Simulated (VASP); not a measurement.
The input files of a VASP run:

### POSCAR
```
InN
1
    1.8054000000    -3.1270450000     0.0000000000
    1.8054000000     3.1270450000     0.0000000000
    0.0000000000     0.0000000000     5.8140000000
In N
2 3
Direct
  0.6666670000   0.3333330000   0.5000000000
  0.3333330000   0.6666670000   0.0000000000
  0.6666670000   0.3333330000   0.8790000000
  0.3333330000   0.6666670000   0.3790000000
  0.3833330000   0.7166670000   0.4290000000
```

### INCAR
```
SYSTEM = InN
PREC = Accurate
ENCUT = 520
EDIFF = 1E-6
NELM = 40
ALGO = Normal
LREAL = .FALSE.
LASPH = .TRUE.
ISMEAR = 0
SIGMA = 0.05
GGA = PE
LMAXMIX = 4
LWAVE = .FALSE.
LCHARG = .FALSE.
ISIF = 2
```

### KPOINTS
```
Automatic mesh
0
Gamma
5 5 3
0 0 0
```

POTCAR, in this order: In_d N (PBE.64 set). Program: vasp_std.

The run wrote:

### standard output
```
 POSCAR found type information on POSCAR InN
 POSCAR found :  2 types and       5 ions
 Reading from existing POTCAR
 Reading from existing POTCAR
 LDA part: xc-table for (Slater+PW92), standard interpolation

 -----------------------------------------------------------------------------
|                                                                             |
|           W    W    AA    RRRRR   N    N  II  N    N   GGGG   !!!           |
|           W    W   A  A   R    R  NN   N  II  NN   N  G    G  !!!           |
|           W    W  A    A  R    R  N N  N  II  N N  N  G       !!!           |
|           W WW W  AAAAAA  RRRRR   N  N N  II  N  N N  G  GGG   !            |
|           WW  WW  A    A  R   R   N   NN  II  N   NN  G    G                |
|           W    W  A    A  R    R  N    N  II  N    N   GGGG   !!!           |
|                                                                             |
|     The distance between some ions is very small. Please check the          |
|     nearest-neighbor list in the OUTCAR file.                               |
|     I HOPE YOU KNOW WHAT YOU ARE DOING!                                     |
|                                                                             |
 -----------------------------------------------------------------------------

 POSCAR, INCAR and KPOINTS ok, starting setup
 WAVECAR not read
 entering main loop
       N       E                     dE             d eps       ncg     rms          rms(c)
DAV:   1     0.937007796634E+03    0.93701E+03   -0.21889E+04  1856   0.237E+03
DAV:   2     0.459508892684E+03   -0.47750E+03   -0.47249E+03  1896   0.581E+02
DAV:   3     0.382762639813E+03   -0.76746E+02   -0.76187E+02  2472   0.235E+02
DAV:   4     0.378939304221E+03   -0.38233E+01   -0.38132E+01  2320   0.572E+01
DAV:   5     0.378839425031E+03   -0.99879E-01   -0.99855E-01  2752   0.823E+00    0.550E+02
DAV:   6     0.405713820298E+03    0.26874E+02   -0.80850E+01  2720   0.818E+01    0.917E+01
DAV:   7     0.406565614313E+03    0.85179E+00   -0.17953E+01  2024   0.319E+01    0.445E+01
DAV:   8     0.406770232506E+03    0.20462E+00   -0.20374E+00  2672   0.135E+01    0.179E+01
DAV:   9     0.406846231229E+03    0.75999E-01   -0.45766E-01  2760   0.611E+00    0.718E+00
DAV:  10     0.406884246230E+03    0.38015E-01   -0.23758E-01  2408   0.373E+00    0.190E+00
DAV:  11     0.406883872150E+03   -0.37408E-03   -0.16519E-02  2672   0.122E+00    0.430E-01
DAV:  12     0.406883747587E+03   -0.12456E-03   -0.19002E-03  2936   0.288E-01    0.369E-01
DAV:  13     0.406883739965E+03   -0.76219E-05   -0.52452E-04  2896   0.188E-01    0.708E-02
DAV:  14     0.406883739373E+03   -0.59194E-06   -0.70979E-05  2176   0.707E-02    0.721E-02
DAV:  15     0.406883739564E+03    0.19134E-06   -0.11370E-05  2552   0.257E-02    0.133E-02
DAV:  16     0.406883739330E+03   -0.23376E-06   -0.68801E-07  1088   0.842E-03
   1 F= 0.40688374E+03 E0= 0.40688544E+03  d E =-.339594E-02
```

File OUTCAR:
```
------------------------ aborting loop because EDIFF is reached ----------------------------------------
  FORCE on cell =-STRESS in cart. coord.  units (eV):
  Direction    XX          YY          ZZ          XY          YZ          ZX
  --------------------------------------------------------------------------------------
  Total      281.5244635     27.2715150    678.1194073      3.6396204      0.5638227    412.6104227
  in kB     6870.9079387    665.5907161  16550.2349665     88.8288576     13.7607006  10070.2020489
  external PRESSURE =    8028.9112071 kB  Pullay stress =       0.0000000 kB
  volume of cell :       65.65
      direct lattice vectors                 reciprocal lattice vectors
     1.805400000 -3.127045000  0.000000000     0.276946937 -0.159895364  0.000000000
     1.805400000  3.127045000  0.000000000     0.276946937  0.159895364  0.000000000
     0.000000000  0.000000000  5.814000000     0.000000000  0.000000000  0.171998624
 POSITION                                       TOTAL-FORCE (eV/Angst)
 -----------------------------------------------------------------------------------
      1.80540     -1.04235      2.90700         2.411016      0.295482      7.381641
      1.80540      1.04235      0.00000        -0.606268     -0.064696     -4.415530
      1.80540     -1.04235      5.11051        -0.065901      0.094889     -0.460383
      1.80540      1.04235      2.20351     -1407.462400     -0.309780  -2269.000837
      1.98594      1.04235      2.49421      1405.723554     -0.015895   2266.495109
 -----------------------------------------------------------------------------------
    total drift:                                0.000212     -0.000056      0.001878
  FREE ENERGIE OF THE ION-ELECTRON SYSTEM (eV)
  ---------------------------------------------------
  free  energy   TOTEN  =       406.8837393304 eV

  energy  without entropy=      406.8871352733  energy(sigma->0) =      406.88543730
```
(Selected blocks of OUTCAR.)

Task: Read input and log: which fault does this run have?
(A) NBANDS is too small to hold all electrons
(B) ISPIN is misspelt, so the run is not spin-polarised
(C) NELM is too small, so the electronic loop ends before EDIFF is met
(D) one atom is typed twice, on or next to the same site

Result: D, one atom is typed twice, on or next to the same site. The run ends without an error.

To mend it, correct POSCAR.
### POSCAR
```
InN
1
    1.8054000000    -3.1270450000     0.0000000000
    1.8054000000     3.1270450000     0.0000000000
    0.0000000000     0.0000000000     5.8140000000
In N
2 2
Direct
  0.6666670000   0.3333330000   0.5000000000
  0.3333330000   0.6666670000   0.0000000000
  0.6666670000   0.3333330000   0.8790000000
  0.3333330000   0.6666670000   0.3790000000
```
The mended run (PBE GGA, plane waves, VASP's PBE PAW potentials (set 64)) converges, and its OSZICAR ends with
```
   1 F= -.21382517E+02 E0= -.21382004E+02  d E =-.102459E-02
```

The electron count is odd and the run is not spin-polarised, which forces a metal.
